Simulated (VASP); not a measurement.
# Zn2Re with optPBE-vdW: from relaxation to properties

Aim: relax Zn2Re, then compute properties on the relaxed cell. The steps: relaxing cell and atoms (optPBE-vdW), second relaxation, single point with fields (optPBE-vdW), band structure (optPBE-vdW), total and projected DOS (optPBE-vdW) and vibrations at Γ (optPBE-vdW). The cell is invented: other elements were put on sites of a known structure type. It may not be a known or stable phase. Left out of this account: 1 further run (elastic: elastic constants of a metal on too coarse a mesh).

Program: VASP 6.6.1. Level of theory: optPBE-vdW; plane waves and PAW (Zn, Re); invented cell. Results are calculated unless marked as measured.

## 1. The starting structure

Before any relaxation, the start is as follows. Symmetry: Fm-3m, No. 225, cubic system. The conventional cell has a = 5.536 Å, b = 5.536 Å, c = 5.536 Å, α = 90.00°, β = 90.00°, γ = 90.00°. Zn has 4 Re at 2.40 Å nearest. Nearest to Re lie 8 Zn at 2.40 Å. Farther neighbours are not listed.

Structure file:

```cif
data_structure
_symmetry_space_group_name_H-M 'Fm-3m'
_symmetry_Int_Tables_number 225
_cell_length_a 5.5356
_cell_length_b 5.5356
_cell_length_c 5.5356
_cell_angle_alpha 90.000
_cell_angle_beta 90.000
_cell_angle_gamma 90.000
_cell_volume 169.63
loop_
_atom_site_label
_atom_site_type_symbol
_atom_site_symmetry_multiplicity
_atom_site_Wyckoff_symbol
_atom_site_fract_x
_atom_site_fract_y
_atom_site_fract_z
_atom_site_occupancy
Zn1 Zn 8 c 0.25000 0.75000 0.75000 1
Re1 Re 4 a 0.00000 0.00000 0.00000 1
```

## 2. Relaxing cell and atoms (optPBE-vdW)

The start need not lie at this functional's minimum. ISIF = 3 frees volume, shape and positions, and EDIFFG sets the threshold on forces and stress at which the search stops. optPBE-vdW pairs nonlocal correlation with a PBE-like exchange and tends to long distances. LUSE_VDW switches on a nonlocal correlation term for dispersion.

INCAR reads:

```
SYSTEM = Zn2Re
PREC = Accurate
ENCUT = 400
EDIFF = 1E-06
NELM = 100
ISMEAR = 1
SIGMA = 0.2
LREAL = .FALSE.
ALGO = Normal
GGA = OR
AGGAC = 0
LUSE_VDW = .TRUE.
LASPH = .TRUE.
NBANDS = 21
LORBIT = 11
LWAVE = .FALSE.
LCHARG = .FALSE.
IBRION = 2
NSW = 60
ISIF = 3
EDIFFG = -0.01
```

POSCAR reads:

```
Zn2Re
1.0
    0.0000000000      2.7677996300      2.7677996300
    2.7677996300      0.0000000000      2.7677996300
    2.7677996300      2.7677996300      0.0000000000
Zn Re
2 1
Direct
    0.2500000000      0.2500000000      0.2500000000
    0.7500000000      0.7500000000      0.7500000000
    0.0000000000      0.0000000000      0.0000000000
```

KPOINTS reads:

```
Automatic mesh
0
Gamma
7 7 7
0 0 0
```

Potentials, in the order of the species: Zn and Re (PBE family, release 64).

Started as:

```
$ mpirun -np 1 vasp_std
```

The log of the run:

```text
[banner, memory and clock lines left out]
running    1 mpi-ranks, on    1 nodes
 distrk:  each k-point on    1 cores,    1 groups
 distr:  one band on    1 cores,    1 groups

 POSCAR found type information on POSCAR ZnRe
 POSCAR found :  2 types and       3 ions
|                                                                             |
|               ----> ADVICE to this user running VASP <----                  |
|                                                                             |
|     You have switched on vdW-DFT.                                           |
|     This routine was written and supplied by Jiri Klimes. We recommend      |
|     that you carefully read and cite the following publications:            |
|       J. Klimes, D.R. Bowler, A. Michelides                                 |
|          J. Phys.: Cond Matt. 22 022201 (2010)                              |
|       J. Klimes, D.R. Bowler, A. Michelides                                 |
|          Phys. Rev. B. 83, 195131 (2011)                                    |
|     and references therein.                                                 |
|                                                                             |

|                                                                             |
|               ----> ADVICE to this user running VASP <----                  |
|                                                                             |
|     You enforced a specific xc type in the INCAR file but a different       |
|     [... a line on the potential file left out ...]
|     I HOPE YOU KNOW WHAT YOU ARE DOING!                                     |
|                                                                             |

 LDA part: xc-table for (Slater+PW92), standard interpolation
 POSCAR, INCAR and KPOINTS ok, starting setup
 FFT: planning ... GRIDC
 FFT: planning ... GRID_SOFT
 FFT: planning ... GRID
 WAVECAR not read
 entering main loop
       N       E                     dE             d eps       ncg     rms          rms(c)
DAV:   1     0.133142161180E+03    0.13314E+03   -0.13359E+04  1270   0.189E+03
DAV:   2     0.403540666899E+01   -0.12911E+03   -0.12361E+03  1325   0.402E+02
DAV:   3    -0.133335919481E+01   -0.53688E+01   -0.52937E+01  1187   0.812E+01
DAV:   4    -0.137002372279E+01   -0.36665E-01   -0.36337E-01  1132   0.543E+00
DAV:   5    -0.137105918378E+01   -0.10355E-02   -0.10353E-02  1163   0.829E-01    0.279E+01
DAV:   6    -0.905360588503E+00    0.46570E+00   -0.15240E+00  1264   0.316E+01    0.147E+01
DAV:   7    -0.858386213989E+00    0.46974E-01   -0.37592E-01  1510   0.152E+01    0.246E+00
DAV:   8    -0.820525023119E+00    0.37861E-01   -0.11560E-01  1515   0.107E+01    0.218E+00
DAV:   9    -0.819331729953E+00    0.11933E-02   -0.11495E-02  1044   0.134E+00    0.153E-01
DAV:  10    -0.819382481103E+00   -0.50751E-04   -0.72289E-04  1431   0.607E-01    0.425E-02
DAV:  11    -0.819374475929E+00    0.80052E-05   -0.15964E-04  1333   0.208E-01    0.120E-02
DAV:  12    -0.819374893664E+00   -0.41774E-06   -0.91930E-06  1130   0.504E-02
   1 F= -.81937489E+00 E0= -.81364557E+00  d E =-.819375E+00
 curvature:   0.00 expect dE= 0.000E+00 dE for cont linesearch  0.000E+00
 trial: gam= 0.00000 g(F)=  0.296E-45 g(S)=  0.679E+01 ort = 0.000E+00 (trialstep = 0.100E+01)
 search vector abs. value=  0.679E+01
 bond charge predicted
       N       E                     dE             d eps       ncg     rms          rms(c)
DAV:   1    -0.748997604371E+02   -0.74080E+02   -0.15709E+03   990   0.977E+02    0.713E+01
DAV:   2    -0.171364782065E+02    0.57763E+02   -0.16861E+02  1163   0.193E+02    0.379E+01
DAV:   3    -0.549448050722E+01    0.11642E+02   -0.15261E+01  1184   0.445E+01    0.254E+01
DAV:   4    -0.180233441966E+01    0.36921E+01   -0.34920E+00  1422   0.291E+01    0.831E+00
DAV:   5    -0.102859673212E+01    0.77374E+00   -0.11192E+00  1497   0.135E+01    0.404E+00
DAV:   6    -0.884668491960E+00    0.14393E+00   -0.81485E-02  1256   0.325E+00    0.386E-01
DAV:   7    -0.884271788947E+00    0.39670E-03   -0.11687E-02  1225   0.170E+00    0.448E-01
DAV:   8    -0.884111543218E+00    0.16025E-03   -0.10363E-02   865   0.161E+00    0.681E-02
DAV:   9    -0.884025904600E+00    0.85639E-04   -0.73639E-04  1350   0.400E-01    0.207E-02
DAV:  10    -0.884040984130E+00   -0.15080E-04   -0.58987E-05   990   0.626E-02    0.748E-03
DAV:  11    -0.884044102665E+00   -0.31185E-05   -0.55970E-06   978   0.292E-02    0.397E-03
DAV:  12    -0.884043856276E+00    0.24639E-06   -0.16241E-06   558   0.227E-02
   2 F= -.88404386E+00 E0= -.87726671E+00  d E =-.646690E-01
[...]
3 F= -.20586985E+01 E0= -.20536801E+01  d E =-.123932E+01
[...]
4 F= -.20615004E+01 E0= -.20564325E+01  d E =-.124213E+01
[...]
5 F= -.20618148E+01 E0= -.20567210E+01  d E =-.124244E+01
 curvature:  -0.33 expect dE=-0.199E-04 dE for cont linesearch -0.199E-04
 ZBRENT: accuracy reached
 trial: gam=-0.00299 g(F)=  0.796E-44 g(S)=  0.611E-04 ort = 0.204E-01 (trialstep = 0.885E+00)
 search vector abs. value=  0.650E-09
 bond charge predicted
       N       E                     dE             d eps       ncg     rms          rms(c)
DAV:   1    -0.206181511150E+01    0.67536E-06   -0.24799E-07   430   0.142E-02    0.104E-03
DAV:   2    -0.206181513539E+01   -0.23887E-07   -0.12846E-07   425   0.818E-03
   6 F= -.20618151E+01 E0= -.20567206E+01  d E =-.298528E-06
 trial-energy change:   -0.000000  1 .order   -0.000000   -0.000000   -0.000000
 step:   1.3556(harm=  1.3556)  dis= 0.00000  next Energy=    -2.061815 (dE=-0.124E-06)
 reached required accuracy - stopping structural energy minimisation
```

It took 1.8 min on 1 MPI rank of Intel Xeon 6975P-C (Granite Rapids), shared host; peak memory 0.32 GiB.

Lines that name or quote the potential files are left out of all logs, and their timing lines are given in words.

From OUTCAR (step 2):

```text
ion  position               nearest neighbor table
   1  0.250  0.250  0.250-   3 2.40   3 2.40   3 2.40   3 2.40   2 2.77   2 2.77   2 2.77   2 2.77
                             2 2.77   2 2.77
   2  0.750  0.750  0.750-   3 2.40   3 2.40   3 2.40   3 2.40   1 2.77   1 2.77   1 2.77   1 2.77
                             1 2.77   1 2.77
   3  0.000  0.000  0.000-   1 2.40   2 2.40   2 2.40   2 2.40   2 2.40   1 2.40   1 2.40   1 2.40

  LATTYP: Found a face centered cubic cell.
 ALAT       =     5.5355992600

 Subroutine GETGRP returns: Found 48 space group operations
 (whereof 48 operations were pure point group operations)

The static configuration has the point symmetry O_h .

 Found     20 irreducible k-points:

   k-points           NKPTS =     20   k-points in BZ     NKDIM =     20   number of bands    NBANDS=     21

   dimension x,y,z NGX =    28 NGY =   28 NGZ =   28
   dimension x,y,z NGXF=    56 NGYF=   56 NGZF=   56

   ENCUT  =  400.0 eV  29.40 Ry    5.42 a.u.   6.38  6.38  6.38*2*pi/ulx,y,z

   NELECT =      31.0000    total number of electrons

 k-points in reciprocal lattice and weights: Automatic mesh
   0.00000000  0.00000000  0.00000000       0.003
   0.14285714  0.00000000  0.00000000       0.023
   0.28571429  0.00000000  0.00000000       0.023
   0.42857143  0.00000000  0.00000000       0.023
   0.14285714  0.14285714  0.00000000       0.017
   0.28571429  0.14285714  0.00000000       0.070
   0.42857143  0.14285714  0.00000000       0.070
  -0.42857143  0.14285714  0.00000000       0.070
  -0.28571429  0.14285714  0.00000000       0.070
[...]
-0.42857143  0.42857143  0.14285714       0.070
  -0.28571429  0.42857143  0.14285714       0.070

 average (electrostatic) potential at core
       1 -36.5145       2 -36.5145       3 -44.2259

 E-fermi :   2.5424

 k-point     1 :       0.0000    0.0000    0.0000
  band No.  band energies     occupation
    ...
     12       0.4171      2.00000
     13       0.4171      2.00000
     14       0.4171      2.00000
     15       2.5641      0.81784
     16       2.5641      0.81782
     17       6.3845     -0.00000
     18      10.5130      0.00000
     19      10.5130      0.00000
     20      10.5130      0.00000
     21      11.0165      0.00000

 k-point     2 :       0.1429    0.0000    0.0000
  band No.  band energies     occupation
    ...
     12       0.0235      2.00000
     13       0.5781      2.00000
     14       0.5781      2.00000
     15       2.4697      1.57286
     16       2.4697      1.57285
     17       6.7617      0.00000
     18       7.8866      0.00000
     19       9.4287      0.00000
     20       9.4287      0.00000
     21      10.4957      0.00000

 k-point     3 :       0.2857    0.0000    0.0000
  band No.  band energies     occupation
    ...
     12      -0.7612      2.00000
     13       0.8922      2.00000
     14       0.8922      2.00000
     15       2.4058      1.90760
     16       2.4059      1.90759
     17       4.5804     -0.00000
     18       7.8962      0.00000
     19       7.8962      0.00000
     20       8.0707      0.00000
     21      10.2596      0.00000

Total vdW correction in eV:      6.1393799

  Total        0.0123699      0.0123699      0.0123699      0.0000000      0.0000000      0.0000000
  in kB        0.3703076      0.3703076      0.3703076      0.0000000      0.0000000      0.0000000
  external PRESSURE =       0.3703076 kB  Pullay stress =       0.0000000 kB

  energy-cutoff  :      400.00
  volume of cell :       53.52
      direct lattice vectors                 reciprocal lattice vectors
     0.000000000  2.991079427  2.991079427    -0.167163732  0.167163732  0.167163732
     2.991079427  0.000000000  2.991079427     0.167163732 -0.167163732  0.167163732
     2.991079427  2.991079427  0.000000000     0.167163732  0.167163732 -0.167163732

 POSITION                                       TOTAL-FORCE (eV/Angst)
 -----------------------------------------------------------------------------------
      1.49554      1.49554      1.49554         0.000000      0.000000      0.000000
      4.48662      4.48662      4.48662        -0.000000     -0.000000     -0.000000
      2.99108      0.00000      2.99108         0.000000      0.000000      0.000000
 -----------------------------------------------------------------------------------
    total drift:                                0.000000      0.000000      0.000000

  FREE ENERGIE OF THE ION-ELECTRON SYSTEM (eV)
  ---------------------------------------------------
  free  energy   TOTEN  =        -2.0618151354 eV

  energy  without entropy=       -2.0465315172  energy(sigma->0) =       -2.05672060

Total vdW correction in eV:      6.1393757

 reached required accuracy - stopping structural energy minimisation

 total charge
# of ion       s       p       d       tot
------------------------------------------
    1        0.664   0.488   9.724  10.876
    2        0.664   0.488   9.724  10.876
    3        0.558   0.319   4.927   5.804
--------------------------------------------------
tot          1.887   1.294  24.374  27.556

[... 3 further parts left out ...]
```

CONTCAR:

```
Zn2Re
   1.00000000000000
     0.0000000000000000    2.9910794266541565    2.9910794266541565
     2.9910794266541565    0.0000000000000000    2.9910794266541565
     2.9910794266541565    2.9910794266541565    0.0000000000000000
  Zn              Re
     2     1
Direct
     0.2500000000000000    0.2500000000000000    0.2500000000000000
     0.7500000000000000    0.7500000000000000    0.7500000000000000
     0.0000000000000000    1.0000000000000000    0.0000000000000000
```

This run has no spin polarisation. Its electron count is odd, so without a moment it is a metal by construction. The k-mesh is coarse for a metal. The PAW data sets were made with PBE, which is usual practice but a small mismatch for other functionals. After so large a change of volume the plane waves of the start cell no longer fit, so the final stress carries a basis-set error. The data set Re keeps the semicore shell frozen, which is cheaper and a little less accurate. The run keeps the 48 symmetry operations of its start, so it cannot find a distortion of lower symmetry.

Relaxation path:

```tsv
step	energy less that of the first step (eV)	largest force (eV/Å)	pressure (GPa)	volume (Å³)
1	0.0000	0.0000	44.84	42.41
2	-0.0647	0.0000	-15.93	71.61
3	-1.2393	0.0000	-1.38	54.25
4	-1.2421	0.0000	-0.47	53.76
5	-1.2424	0.0000	0.11	53.52
6	-1.2424	0.0000	0.04	53.52
```

```tsv
conventional cell, symmetrised	before	after	change
a (Å)	5.536	5.982	+8.1 %
b (Å)	5.536	5.982	+8.1 %
c (Å)	5.536	5.982	+8.1 %
volume (Å³/atom)	14.14	17.84	+26.2 %
```

Final coordinates:

```xyz
3
Lattice="0.0000 2.9911 2.9911 2.9911 0.0000 2.9911 2.9911 2.9911 0.0000" Properties=species:S:1:pos:R:3 pbc="T T T"
Zn    1.4955    1.4955    1.4955
Zn    4.4866    4.4866    4.4866
Re    0.0000    0.0000    0.0000
```

Numbers from this step:

* electrons: 31
* bands: 21
* irreducible k-points: 20
* symmetry operations: 48
* free energy (TOTEN): -2.062 eV
* energy at zero smearing: -2.057 eV
* Fermi energy: 2.542 eV
* pressure: 0.03703 GPa
* metallic: yes
* SCF cycles over all ionic steps: 54

It ends with forces that vanish by symmetry and a pressure of 0.04 GPa.

(Continued in part 2 of 4.)

[Lines on the potential files, build, host, timing and source positions are cut from VASP's logs without a mark.]

[Logs are printed without paths, hosts, clocks, repeated set-up lines and the standing remarks that a program may print on its own settings, such as how far it seeks lower states.]

[Hosts, paths, dates, database ids (printed as entryN), source tags and the programs' standing remarks are cut or masked in the printed files.]

[A measured line is paired with the nearest computed mode of its activity, which favours agreement.]

[In band tables of VASP the shares of atoms and orbitals are scaled to a sum of 1 inside the atoms' spheres.]
